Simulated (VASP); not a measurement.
These are PBEsol GGA, VASP's PBE PAW potentials (set 64) (plane waves; VASP) values and carry that method's errors.

Input for VASP

### KPOINTS
```
Automatic mesh
0
Gamma
6 6 3
0 0 0
```

INCAR:
```
! general
SYSTEM  = CdI2
PREC    = Accurate
ENCUT   = 520
LREAL   = .False.   ! projection in real space or not
LASPH   = .True.   ! aspherical one-centre terms

! electronic loop
EDIFF   = 1E-7   ! SCF stop (eV)
NELM    = 100   ! most electronic steps
ALGO    = Normal   ! blocked Davidson
LMAXMIX = 4

! smearing
ISMEAR  = 0   ! Gaussian
SIGMA   = 0.05

! functional
GGA     = PS   ! PBEsol

! ions
IBRION  = 2
NSW     = 30
ISIF    = 4
EDIFFG  = -0.01

! output
LWAVE   = .False.
LCHARG  = .False.
```

**POSCAR**
```
CdI2
1
    2.1159915052    -3.6650050817     0.0000000000
    2.1159915052     3.6650050817     0.0000000000
   -0.0000000000    -0.0000000000     6.9557156970
Cd I
1 2
Direct
  0.0000000000   0.0000000000   0.0000000000
  0.3333330000   0.6666670000   0.2449537792
  0.6666670000   0.3333330000   0.7550462208
```

POTCAR, in this order: Cd I (PBE.64 set). Program: vasp_std.

Output of the run:

**OSZICAR**
```
       N       E                     dE             d eps       ncg     rms          rms(c)
DAV:   1     0.165410141112E+03    0.16541E+03   -0.11626E+04   578   0.130E+03
DAV:   2     0.230382264999E+01   -0.16311E+03   -0.16032E+03   717   0.281E+02
DAV:   3    -0.657240158070E+01   -0.88762E+01   -0.88608E+01   691   0.678E+01
DAV:   4    -0.670656180159E+01   -0.13416E+00   -0.13415E+00   880   0.756E+00
DAV:   5    -0.670752776309E+01   -0.96596E-03   -0.96596E-03   769   0.536E-01    0.685E+00
DAV:   6    -0.640102420337E+01    0.30650E+00   -0.73263E-01   616   0.988E+00    0.559E+00
DAV:   7    -0.637658379400E+01    0.24440E-01   -0.22272E-01   675   0.322E+00    0.222E+00
DAV:   8    -0.637500244484E+01    0.15813E-02   -0.30733E-02   629   0.216E+00    0.401E-01
DAV:   9    -0.637474386244E+01    0.25858E-03   -0.28599E-03   674   0.649E-01    0.139E-01
DAV:  10    -0.637473756247E+01    0.63000E-05   -0.29552E-04   675   0.176E-01    0.375E-02
DAV:  11    -0.637474198688E+01   -0.44244E-05   -0.18671E-05   685   0.399E-02    0.166E-02
DAV:  12    -0.637474231543E+01   -0.32855E-06   -0.16678E-06   773   0.113E-02    0.923E-03
DAV:  13    -0.637474226635E+01    0.49088E-07   -0.95918E-07   693   0.957E-03
   1 F= -.63747423E+01 E0= -.63747423E+01  d E =-.637474E+01
       N       E                     dE             d eps       ncg     rms          rms(c)
DAV:   1    -0.637480073295E+01   -0.58418E-04   -0.24858E-03   581   0.355E-01    0.365E-02
DAV:   2    -0.637477541294E+01    0.25320E-04   -0.46028E-05   603   0.596E-02    0.186E-02
DAV:   3    -0.637476464333E+01    0.10770E-04   -0.12721E-05   655   0.278E-02    0.877E-03
DAV:   4    -0.637476327197E+01    0.13714E-05   -0.33051E-06   669   0.142E-02    0.252E-03
DAV:   5    -0.637476329492E+01   -0.22946E-07   -0.19763E-07   520   0.400E-03
   2 F= -.63747633E+01 E0= -.63747633E+01  d E =-.210286E-04
```

**OUTCAR**
```
------------------------ aborting loop because EDIFF is reached ----------------------------------------
  FORCE on cell =-STRESS in cart. coord.  units (eV):
  Direction    XX          YY          ZZ          XY          YZ          ZX
  --------------------------------------------------------------------------------------
  Total       -0.0177034     -0.0177034      0.0173004     -0.0000000      0.0000000      0.0000000
  in kB       -0.2629098     -0.2629098      0.2569256     -0.0000000      0.0000000      0.0000000
  external PRESSURE =      -0.0896313 kB  Pullay stress =       0.0000000 kB
  volume of cell :      107.88
      direct lattice vectors                 reciprocal lattice vectors
     2.115479798 -3.664118779 -0.000000000     0.236353002 -0.136458458  0.000000000
     2.115479798  3.664118779  0.000000000     0.236353002  0.136458458  0.000000000
     0.000000000  0.000000000  6.959081099     0.000000000 -0.000000000  0.143697133
  FREE ENERGIE OF THE ION-ELECTRON SYSTEM (eV)
  ---------------------------------------------------
  free  energy   TOTEN  =        -6.3747632949 eV

  energy  without entropy=       -6.3747632949  energy(sigma->0) =       -6.37476329

 reached required accuracy - stopping structural energy minimisation
```
(Selected blocks of OUTCAR.)

### CONTCAR
```
CdI2
   1.00000000000000
     2.1154797980773159   -3.6641187786937062   -0.0000000000000000
     2.1154797980773159    3.6641187786937062    0.0000000000000000
     0.0000000000000000    0.0000000000000000    6.9590810991630985
  Cd              I
     1     2
Direct
     1.0000000000000000    0.0000000000000000    0.0000000000000000
     0.3333330000000032    0.6666669999999968    0.2449279329011023
     0.6666669999999968    0.3333330000000032    0.7550720670988976
```

### OUTCAR
```
 val. band max:        1.8177606122   @ k =   0.1667   0.0000   0.0000

 cond. band min:       4.1704355368   @ k =   0.5000   0.0000   0.3333


 Fermi energy:         2.0675903299

 k-point     1 :       0.0000    0.0000    0.0000
  band No.  band energies     occupation
      1     -10.3371      2.00000
      2      -9.6394      2.00000
      3      -5.7248      2.00000
      4      -5.7248      2.00000
      5      -5.6040      2.00000
      6      -5.5134      2.00000
      7      -5.5134      2.00000
      8      -1.9372      2.00000
      9       1.5284      2.00000
     10       1.5284      2.00000
     11       1.6342      2.00000
     12       1.7156      2.00000
     13       1.7156      2.00000
     14       4.2579      0.00000
     15       6.1766      0.00000
     16       8.0952      0.00000
     17       8.0952      0.00000

 k-point     2 :       0.1667    0.0000    0.0000
  band No.  band energies     occupation
      1     -10.2006      2.00000
      2      -9.6178      2.00000
      3      -5.7048      2.00000
      4      -5.6614      2.00000
      5      -5.5733      2.00000
      6      -5.5196      2.00000
      7      -5.5084      2.00000
      8      -1.8242      2.00000
      9       0.3540      2.00000
     10       0.9748      2.00000
     11       1.0823      2.00000
     12       1.6691      2.00000
     13       1.8178      2.00000
     14       5.0925      0.00000
     15       6.8358      0.00000
     16       7.5869      0.00000
     17       8.4227      0.00000

 k-point     3 :       0.3333   -0.0000    0.0000
  band No.  band energies     occupation
      1      -9.8860      2.00000
      2      -9.5868      2.00000
      3      -5.6847      2.00000
      4      -5.6045      2.00000
      5      -5.5189      2.00000
      6      -5.4749      2.00000
      7      -5.4399      2.00000
      8      -1.8190      2.00000
      9      -0.7264      2.00000
     10      -0.0561      2.00000
     11       0.5311      2.00000
...
```

Without a dispersion term in the relaxation, distances and binding between the weakly bound layers, chains or molecules are unreliable, and so is what depends on them. Unless said otherwise, spin-orbit coupling is left out, though it shifts the bands of the heavy elements here.

The compound is CdI2 in the 1T layered structure. This run relaxes it. Symmetry was kept, so distortions that lower it aren't found.
